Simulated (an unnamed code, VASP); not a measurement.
# HC10 (zigzag C ribbon N=10 H edges) in two plane-wave programs, part 2 of 3

Wanted: the spread between two codes on one cell, functional and k mesh. Of the first pair: The structure shown is the start of the unnamed-code relaxation below; VASP solves that cell, so the two are compared at the walk's first step.

VASP 6.6.1 and the unnamed code.

So far: The starting structure; the unnamed code: relaxation, PBE.

## 3. VASP: single point, PBE, start cell, pair 1

Level of this step: PBE, spin-polarised from a ferrimagnetic start; plane waves and PAW (H, C) (VASP).

The same cell, functional, mesh and smearing now go to VASP, with its own data sets.

Lines of VASP's logs that name or quote its potential files are left out.

INCAR

```
SYSTEM = HC10
PREC = Accurate
ENCUT = 520
EDIFF = 1E-06
NELM = 200
ISMEAR = -1
SIGMA = 0.05
LREAL = .FALSE.
ALGO = Normal
GGA = PE
NBANDS = 75
ISPIN = 2
MAGMOM = -0 -0 0.05 -0.01 0.01 -0 0 0 -0 0.01 -0.01 0.05 -0.02 0.03 -0.01 0 -0 -0 0 -0.01 0.03 -0.02
LORBIT = 11
LWAVE = .FALSE.
LCHARG = .FALSE.
ISIF = 2
LASPH = .TRUE.
GGA_COMPAT = .FALSE.
KPAR = 4
```

POSCAR

```
HC10
1.0
   29.0200000000      0.0000000000      0.0000000000
    0.0000000000      7.0000000000      0.0000000000
    0.0000000000      0.0000000000      2.4595120000
H C
2 20
Direct
    0.1206064783      0.5000000000      0.0000000000
    0.8793935217      0.5000000000      0.0000000000
    0.1574776017      0.5000000000      0.0000000000
    0.2553411440      0.5000000000      0.0000000000
    0.3042729152      0.5000000000      0.0000000000
    0.4021364576      0.5000000000      0.0000000000
    0.4510682288      0.5000000000      0.0000000000
    0.5489317712      0.5000000000      0.0000000000
    0.5978635424      0.5000000000      0.0000000000
    0.6957270848      0.5000000000      0.0000000000
    0.7446588560      0.5000000000      0.0000000000
    0.8425223983      0.5000000000      0.0000000000
    0.1819434873      0.5000000000      0.5000000000
    0.2308752584      0.5000000000      0.5000000000
    0.3287388008      0.5000000000      0.5000000000
    0.3776705720      0.5000000000      0.5000000000
    0.4755341144      0.5000000000      0.5000000000
    0.5244658856      0.5000000000      0.5000000000
    0.6223294280      0.5000000000      0.5000000000
    0.6712611992      0.5000000000      0.5000000000
    0.7691247416      0.5000000000      0.5000000000
    0.8180565127      0.5000000000      0.5000000000
```

KPOINTS

```
Automatic mesh
0
Gamma
1 1 33
0 0 0
```

PAW data sets: H and C (PBE family, release 64).

Run with:

```console
> mpirun -np 4 vasp_std
```

Numbers of over 12 decimals in the logs are rounded to 6 here.

What it wrote:

```text
[banner, memory and clock lines left out]
running    4 mpi-ranks, on    1 nodes
 distrk:  each k-point on    1 cores,    4 groups
 distr:  one band on    1 cores,    1 groups

 POSCAR found type information on POSCAR H C
 POSCAR found :  2 types and      22 ions
|                                                                             |
|               ----> ADVICE to this user running VASP <----                  |
|                                                                             |
|     You have a (more or less) 'large supercell' and for larger cells it     |
|     might be more efficient to use real-space projection operators.         |
|     Therefore, try LREAL= Auto in the INCAR file.                           |
|     Mind: For very accurate calculation, you might also keep the            |
|     reciprocal projection scheme (i.e. LREAL=.FALSE.).                      |
|                                                                             |

 LDA part: xc-table for (Slater+PW92), standard interpolation
 POSCAR, INCAR and KPOINTS ok, starting setup
 FFT: planning ... GRIDC
 FFT: planning ... GRID_SOFT
 FFT: planning ... GRID
 WAVECAR not read
 entering main loop
       N       E                     dE             d eps       ncg     rms          rms(c)
DAV:   1     0.529489675314E+03    0.52949E+03   -0.33061E+04  5124   0.881E+02
DAV:   2    -0.130649705910E+03   -0.66014E+03   -0.61408E+03  7114   0.223E+02
DAV:   3    -0.203222186063E+03   -0.72572E+02   -0.71715E+02  6568   0.727E+01
DAV:   4    -0.205002562356E+03   -0.17804E+01   -0.17744E+01  6976   0.136E+01
DAV:   5    -0.205044677204E+03   -0.42115E-01   -0.42051E-01  7240   0.189E+00    0.207E+01
DAV:   6    -0.194700606879E+03    0.10344E+02   -0.89097E+00  6456   0.805E+00    0.121E+01
DAV:   7    -0.190779565682E+03    0.39210E+01   -0.11146E+01  6485   0.921E+00    0.340E+00
DAV:   8    -0.190675968331E+03    0.10360E+00   -0.49206E-01  6178   0.251E+00    0.130E+00
DAV:   9    -0.190669227323E+03    0.67410E-02   -0.88342E-02  6059   0.935E-01    0.376E-01
DAV:  10    -0.190664458050E+03    0.47693E-02   -0.78156E-03  6288   0.414E-01    0.284E-01
DAV:  11    -0.190668754235E+03   -0.42962E-02   -0.94700E-03  5823   0.362E-01    0.211E-01
DAV:  12    -0.190648119428E+03    0.20635E-01   -0.13580E-02  5600   0.333E-01    0.135E-01
DAV:  13    -0.190639182269E+03    0.89372E-02   -0.27203E-03  5662   0.171E-01    0.106E-01
DAV:  14    -0.190661579299E+03   -0.22397E-01   -0.20305E-03  5895   0.166E-01    0.773E-02
[...]
DAV:  22    -0.190744928941E+03   -0.17418E-03   -0.10409E-05  5262   0.877E-03    0.339E-03
DAV:  23    -0.190744967530E+03   -0.38588E-04   -0.32833E-06  5308   0.521E-03    0.284E-03
DAV:  24    -0.190745015026E+03   -0.47496E-04   -0.20036E-06  5093   0.368E-03    0.132E-03
DAV:  25    -0.190745026786E+03   -0.11761E-04   -0.74551E-07  4920   0.261E-03    0.950E-04
DAV:  26    -0.190745032217E+03   -0.54310E-05   -0.10507E-07  4567   0.103E-03    0.590E-04
DAV:  27    -0.190745040669E+03   -0.84513E-05   -0.20002E-07  4343   0.117E-03    0.587E-04
DAV:  28    -0.190745042134E+03   -0.14651E-05   -0.48730E-08  4536   0.608E-04    0.290E-04
DAV:  29    -0.190745043130E+03   -0.99659E-06   -0.40833E-08  4493   0.601E-04
   1 F= -.19074504E+03 E0= -.19074249E+03  d E =-.510844E-02  mag=     0.5633
```

Parts of OUTCAR (step 3):

```text
ion  position               nearest neighbor table
   1  0.121  0.500  0.000-   3 1.07
   2  0.879  0.500  0.000-  12 1.07
   3  0.157  0.500  0.000-   1 1.07  13 1.42  13 1.42
   4  0.255  0.500  0.000-  14 1.42  14 1.42   5 1.42
   5  0.304  0.500  0.000-  15 1.42  15 1.42   4 1.42
   6  0.402  0.500  0.000-  16 1.42  16 1.42   7 1.42
   7  0.451  0.500  0.000-  17 1.42  17 1.42   6 1.42
   8  0.549  0.500  0.000-  18 1.42  18 1.42   9 1.42
   9  0.598  0.500  0.000-  19 1.42  19 1.42   8 1.42
  10  0.696  0.500  0.000-  20 1.42  20 1.42  11 1.42
  11  0.745  0.500  0.000-  21 1.42  21 1.42  10 1.42
  12  0.843  0.500  0.000-   2 1.07  22 1.42  22 1.42
  13  0.182  0.500  0.500-   3 1.42   3 1.42  14 1.42
  14  0.231  0.500  0.500-   4 1.42   4 1.42  13 1.42
  15  0.329  0.500  0.500-   5 1.42   5 1.42  16 1.42
  16  0.378  0.500  0.500-   6 1.42   6 1.42  15 1.42
  17  0.476  0.500  0.500-   7 1.42   7 1.42  18 1.42
  18  0.524  0.500  0.500-   8 1.42   8 1.42  17 1.42
  19  0.622  0.500  0.500-   9 1.42   9 1.42  20 1.42
  20  0.671  0.500  0.500-  10 1.42  10 1.42  19 1.42
  21  0.769  0.500  0.500-  11 1.42  11 1.42  22 1.42
  22  0.818  0.500  0.500-  12 1.42  12 1.42  21 1.42

  LATTYP: Found a simple orthorhombic cell.
 ALAT       =     2.4595120000
 B/A-ratio  =     2.8460930461
 C/A-ratio  =    11.7990885997

 Subroutine GETGRP returns: Found  8 space group operations
 (whereof  8 operations were pure point group operations)

The static configuration has the point symmetry D_2h.

 Found     17 irreducible k-points:

   k-points           NKPTS =     17   k-points in BZ     NKDIM =     17   number of bands    NBANDS=     75

   dimension x,y,z NGX =   216 NGY =   54 NGZ =   18
   dimension x,y,z NGXF=   432 NGYF=  108 NGZF=   36

   ENCUT  =  520.0 eV  38.22 Ry    6.18 a.u.  53.96 13.02  4.57*2*pi/ulx,y,z

   NELECT =      82.0000    total number of electrons

 k-points in reciprocal lattice and weights: Automatic mesh
   0.00000000  0.00000000  0.00000000       0.030
   0.00000000  0.00000000  0.03030303       0.061
   0.00000000  0.00000000  0.06060606       0.061
   0.00000000  0.00000000  0.09090909       0.061
   0.00000000  0.00000000  0.12121212       0.061
   0.00000000  0.00000000  0.15151515       0.061
   0.00000000  0.00000000  0.18181818       0.061
   0.00000000  0.00000000  0.21212121       0.061
   0.00000000  0.00000000  0.24242424       0.061
[...]
0.00000000  0.00000000  0.45454545       0.061
   0.00000000  0.00000000  0.48484848       0.061

 average (electrostatic) potential at core
       1 -39.5778       2 -39.5778       3 -55.9528       4 -56.2384       5 -56.2401
       6 -56.2557       7 -56.2566       8 -56.2566       9 -56.2557      10 -56.2401
      11 -56.2384      12 -55.9528      13 -56.2074      14 -56.2031      15 -56.2505
      16 -56.2524      17 -56.2574      18 -56.2574      19 -56.2524      20 -56.2505
      21 -56.2031      22 -56.2074

 E-fermi :  -0.8472

 spin component 1
 k-point     1 :       0.0000    0.0000    0.0000
  band No.  band energies     occupation
    ...
     37      -4.1854      1.00000
     38      -4.0861      1.00000
     39      -4.0305      1.00000
     40      -3.9446      1.00000
     41      -3.4652      1.00000
     42       1.0744      0.00000
     43       1.7319      0.00000
     44       1.8888      0.00000
     45       2.0866      0.00000
     46       2.1762      0.00000
    ...

 k-point     2 :       0.0000    0.0000    0.0303
  band No.  band energies     occupation
    ...
     37      -4.2601      1.00000
     38      -4.0671      1.00000
     39      -4.0538      1.00000
     40      -4.0103      1.00000
     41      -3.4457      1.00000
     42       1.0701      0.00000
     43       1.7281      0.00000
     44       1.9095      0.00000
     45       2.1085      0.00000
     46       2.1981      0.00000
    ...

 k-point     3 :       0.0000    0.0000    0.0606
  band No.  band energies     occupation
    ...
     37      -4.4614      1.00000
     38      -4.1975      1.00000
     39      -4.1364      1.00000
     40      -4.0104      1.00000
     41      -3.3872      1.00000
     42       1.0560      0.00000
     43       1.7154      0.00000
     44       1.9712      0.00000
     45       2.1742      0.00000
     46       2.2639      0.00000
    ...

 k-point     4 :       0.0000    0.0000    0.0909
  band No.  band energies     occupation
    ...
     37      -4.6748      1.00000
     38      -4.4637      1.00000
     39      -4.2841      1.00000
     40      -3.9162      1.00000
     41      -3.2901      1.00000
     42       1.0283      0.00000
     43       1.6896      0.00000
     44       2.0737      0.00000
     45       2.2838      0.00000
     46       2.3733      0.00000
    ...

 k-point     5 :       0.0000    0.0000    0.1212
  band No.  band energies     occupation
    ...
     37      -4.7024      1.00000
     38      -4.5453      1.00000
     39      -4.4930      1.00000
     40      -3.7851      1.00000
     41      -3.1546      1.00000
     42       0.9810      0.00000
     43       1.6443      0.00000
     44       2.2164      0.00000
     45       2.4375      0.00000
     46       2.5261      0.00000
    ...

 k-point     6 :       0.0000    0.0000    0.1515
  band No.  band energies     occupation
    ...
     37      -4.9176      1.00000
     38      -4.7572      1.00000
     39      -4.3805      1.00000
     40      -3.6182      1.00000
     41      -2.9814      1.00000
     42       0.9060      0.00000
     43       1.5707      0.00000
     44       2.3986      0.00000
     45       2.5177      0.00000
     46       2.6353      0.00000
    ...

  Total        6.1536109      0.3161169      2.6563682      0.0000000     -0.0000000      0.0000000
  in kB       19.7331410      1.0137103      8.5183299      0.0000000     -0.0000000      0.0000000
  external PRESSURE =       9.7550604 kB  Pullay stress =       0.0000000 kB

  energy-cutoff  :      520.00
  volume of cell :      499.63
      direct lattice vectors                 reciprocal lattice vectors
    29.020000000  0.000000000  0.000000000     0.034458994  0.000000000  0.000000000
     0.000000000  7.000000000  0.000000000     0.000000000  0.142857143  0.000000000
     0.000000000  0.000000000  2.459512000     0.000000000  0.000000000  0.406584721

 POSITION                                       TOTAL-FORCE (eV/Angst)
 -----------------------------------------------------------------------------------
      3.50000      3.50000      0.00000        -0.724740      0.000000      0.000000
     25.52000      3.50000      0.00000         0.724740      0.000000      0.000000
      4.57000      3.50000      0.00000         1.589870     -0.000000     -0.000000
      7.41000      3.50000      0.00000        -0.254976      0.000000      0.000000
      8.83000      3.50000      0.00000         0.182946      0.000000      0.000000
     11.67000      3.50000      0.00000        -0.077431      0.000000     -0.000000
     13.09000      3.50000      0.00000         0.073070      0.000000     -0.000000
     15.93000      3.50000      0.00000        -0.073070     -0.000000      0.000000
     17.35000      3.50000      0.00000         0.077431     -0.000000      0.000000
     20.19000      3.50000      0.00000        -0.182946      0.000000      0.000000
     21.61000      3.50000      0.00000         0.254976      0.000000      0.000000
     24.45000      3.50000      0.00000        -1.589870      0.000000      0.000000
      5.28000      3.50000      1.22976        -1.532895     -0.000000      0.000000
      6.70000      3.50000      1.22976         0.553423      0.000000      0.000000
      9.54000      3.50000      1.22976        -0.116020      0.000000      0.000000
     10.96000      3.50000      1.22976         0.099647     -0.000000      0.000000
     13.80000      3.50000      1.22976        -0.067331      0.000000      0.000000
     15.22000      3.50000      1.22976         0.067331      0.000000     -0.000000
     18.06000      3.50000      1.22976        -0.099647      0.000000      0.000000
     19.48000      3.50000      1.22976         0.116020      0.000000      0.000000
     22.32000      3.50000      1.22976        -0.553423      0.000000      0.000000
     23.74000      3.50000      1.22976         1.532895     -0.000000     -0.000000
 -----------------------------------------------------------------------------------
    total drift:                                0.000000      0.000000      0.000000

  FREE ENERGIE OF THE ION-ELECTRON SYSTEM (eV)
  ---------------------------------------------------
  free  energy   TOTEN  =      -190.7450431303 eV

  energy  without entropy=     -190.7399346929  energy(sigma->0) =     -190.74248891

 total charge
# of ion       s       p       d       tot
------------------------------------------
    1        0.662   0.051   0.000   0.712
    2        0.662   0.051   0.000   0.712
    3        0.866   1.759   0.000   2.625
    4        0.865   1.793   0.000   2.658
    5        0.865   1.795   0.000   2.660
    6        0.865   1.794   0.000   2.659
    7        0.865   1.795   0.000   2.659
    8        0.865   1.795   0.000   2.659
    9        0.865   1.794   0.000   2.659
   10        0.865   1.795   0.000   2.660
   11        0.865   1.793   0.000   2.658
   12        0.866   1.759   0.000   2.625
   13        0.864   1.782   0.000   2.646
   14        0.865   1.796   0.000   2.661
   15        0.865   1.794   0.000   2.659
   16        0.865   1.795   0.000   2.659
   17        0.865   1.794   0.000   2.659
   18        0.865   1.794   0.000   2.659
   19        0.865   1.795   0.000   2.659
   20        0.865   1.794   0.000   2.659
   21        0.865   1.796   0.000   2.661
   22        0.864   1.782   0.000   2.646
--------------------------------------------------
tot         18.620  35.895   0.000  54.515

 magnetization (x)
# of ion       s       p       d       tot
------------------------------------------
    1       -0.005   0.002   0.000  -0.002
    2       -0.005   0.002   0.000  -0.002
    3        0.008   0.140   0.000   0.148
    4       -0.002  -0.015   0.000  -0.017
    5        0.001   0.014   0.000   0.015
    6       -0.000  -0.003   0.000  -0.004
    7        0.000   0.002   0.000   0.002
    8        0.000   0.002   0.000   0.002
    9       -0.000  -0.003   0.000  -0.004
   10        0.001   0.014   0.000   0.015
   11       -0.002  -0.015   0.000  -0.017
   12        0.008   0.140   0.000   0.148
   13       -0.004  -0.033   0.000  -0.037
   14        0.003   0.040   0.000   0.042
   15       -0.001  -0.007   0.000  -0.008
   16        0.000   0.006   0.000   0.006
   17       -0.000  -0.001   0.000  -0.001
   18       -0.000  -0.001   0.000  -0.001
   19        0.000   0.006   0.000   0.006
   20       -0.001  -0.007   0.000  -0.008
   21        0.003   0.040   0.000   0.042
   22       -0.004  -0.033   0.000  -0.037
--------------------------------------------------
tot          0.002   0.287   0.000   0.289

[... 6 further parts left out ...]
```

## 4. Differences

Known differences besides the potentials themselves: VASP starts from the moments at which the unnamed code ended; the cutoff is 420 eV in the unnamed code and 520 eV in VASP. Total energies have different zeros and are not compared.

Forces on 7 of the 22 atoms, those with the largest forces and the largest differences (eV/Å; atoms numbered as in POSCAR):

| atom | unnamed code x, y, z | VASP x, y, z |
| --- | --- | --- |
| H1 | -0.710, 0.000, 0.000 | -0.725, 0.000, 0.000 |
| H2 | 0.710, 0.000, 0.000 | 0.725, 0.000, 0.000 |
| C3 | 1.621, 0.000, 0.000 | 1.590, 0.000, 0.000 |
| C12 | -1.621, 0.000, 0.000 | -1.590, 0.000, 0.000 |
| C13 | -1.537, 0.000, 0.000 | -1.533, 0.000, 0.000 |
| C21 | -0.554, 0.000, 0.000 | -0.553, 0.000, 0.000 |
| C22 | 1.537, 0.000, 0.000 | 1.533, 0.000, 0.000 |

The forces differ by 6.1 meV/Å r.m.s., which is 1.5 % of the r.m.s. force of 0.421 eV/Å (both taken over all components). Moments aren't recorded for both runs of this pair, so they may hold unlike magnetic states.

## 5. The unnamed code: relaxation, PBE

This run makes the geometry at which the two programs are then compared. The cell compared in this pair holds 500.68 Å³, against 499.63 Å³ for the pair before.

The structure compared here is the end of the unnamed-code relaxation.

This is the run of step 2 again, met here at its other cell.

(Part 2 of 3 ends here.)

[Lines on the potential files, build, host, timing and source positions are cut from VASP's logs without a mark.]

[Logs are printed without paths, hosts, clocks, repeated set-up lines and the standing remarks that a program may print on its own settings, such as how far it seeks lower states.]

[Hosts, paths, dates, database ids (printed as entryN), source tags and the programs' standing remarks are cut or masked in the printed files.]

[VASP runs that did not converge can be left out without a line of their own.]
